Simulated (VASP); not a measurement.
Level of theory: PBE GGA with spin-orbit coupling, VASP's PBE PAW potentials (set 64) (plane waves; VASP).

The input files of a VASP run:

**KPOINTS**
```
Automatic mesh
0
gamma
 18 18 18
```

### POSCAR
```
Au
1
    0.0000000000     2.1169300000     2.1169300000
    2.1169300000     0.0000000000     2.1169300000
    2.1169300000     2.1169300000     0.0000000000
Au
1
Direct
  0.0000000000   0.0000000000   0.0000000000
```

**INCAR**
```
SYSTEM = Au
PREC = Accurate; ENCUT = 300; LREAL = F
LASPH = T
EDIFF = 1E-6; NELM = 100; ALGO = Normal
LMAXMIX = 6
ISMEAR = 0; SIGMA = 0.1
GGA = PE; GGA_COMPAT = F
MAGMOM = 3*0.0; LSORBIT = T; LNONCOLLINEAR = T
ISIF = 2
LWAVE = F; LCHARG = F; LORBIT = 11
```

### KPOINTS_OPT
```
k-points along high-symmetry lines
10
Line-mode
Reciprocal
  0.000000   0.000000   0.000000 ! GAMMA
  0.500000   0.000000   0.500000 ! X

  0.500000   0.000000   0.500000 ! X
  0.625000   0.250000   0.625000 ! U

  0.375000   0.375000   0.750000 ! K
  0.000000   0.000000   0.000000 ! GAMMA

  0.000000   0.000000   0.000000 ! GAMMA
  0.500000   0.500000   0.500000 ! L

  0.500000   0.500000   0.500000 ! L
  0.500000   0.250000   0.750000 ! W

  0.500000   0.250000   0.750000 ! W
  0.500000   0.000000   0.500000 ! X
```

POTCAR, in this order: Au (PBE.64 set). Program: vasp_ncl.

Problem. What will the output report for the number of irreducible k-points (NKPTS), largest plane-wave count, number of space-group operations, FFT grid (NGX, NGY, NGZ)?

Solution. 
```json
{
 "number of irreducible k-points (NKPTS)": "195",
 "largest_plane_wave_count": "468",
 "number_of_space_group_operations": "48",
 "FFT grid (NGX, NGY, NGZ)": "18 × 18 × 18"
}
```

The structure comes from a computed database's Au entry; how it stands against other phases isn't given here. The cell was not relaxed at this level. The run is one of a series of settings (GGA_COMPAT = .FALSE., LNONCOLLINEAR = .TRUE., LSORBIT = .TRUE., MAGMOM = 0.0 0.0 0.0, program vasp_ncl against the base run), some of them coarse on purpose.
